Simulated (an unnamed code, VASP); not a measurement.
**WSeS: VASP beside the unnamed code**

```
CELL_PARAMETERS angstrom
3.22151 0.00000 0.00000
-1.61076 2.78991 0.00000
0.00000 0.00000 24.02202
ATOMIC_POSITIONS crystal
W 0.00000 0.00000 0.25887
W 0.00000 0.16667 0.52866
S 0.33333 0.66667 0.32308
S 0.33333 0.83333 0.59287
Se 0.33333 0.66667 0.18733
Se 0.33333 0.83333 0.45712
```

Alike in both runs: task single point; functional PBE; dispersion D3(BJ); k mesh 9 × 9 × 1; occupations gaussian, width 0.05 eV; no spin polarisation.

```csv
,VASP,unnamed code
version,VASP 6.6.1,unnamed code
potentials or method,"VASP PAW PBE potentials, release 64 (W_sv, S, Se)","scalar-relativistic, plane waves, PAW"
plane-wave cutoff (eV),520,420
valence electrons in the cell,52,72
```

|  | VASP | unnamed code | unnamed code less VASP |
| --- | --- | --- | --- |
| gap on the k mesh at the Fermi level (eV) | 1.14 | 1.11 | -0.026 |
| least direct gap on the mesh (eV) | 1.20 | 1.18 | -0.024 |
| rms of the force components (eV/Å) | 0.073 | 0.076 | +0.0037 |

The two sets of potentials don't hold the same shells in valence.

Caveats: spin-orbit coupling is left out, which moves the levels of the heavy elements.

Cost of the runs:

|  | VASP | unnamed code |
| --- | --- | --- |
| wall time | not given | 45 s |
| run on | 1 core | 1 thread |
| processor | Intel Xeon Platinum 8259CL (Skylake/Cascade Lake) | Arm Neoverse V1 |
| launch command | `mpirun -np 1 vasp_std > vasp.out` | `dft run input.yaml --threads 1 --pin off --max-ram 3072MiB --backend cpu --events-out ev --progress --plain --runs-dir out` |

Each time is that of a single run on a host shared with other jobs, which can slow it. A time includes anything else that the run computed. The unnamed code was a development build.
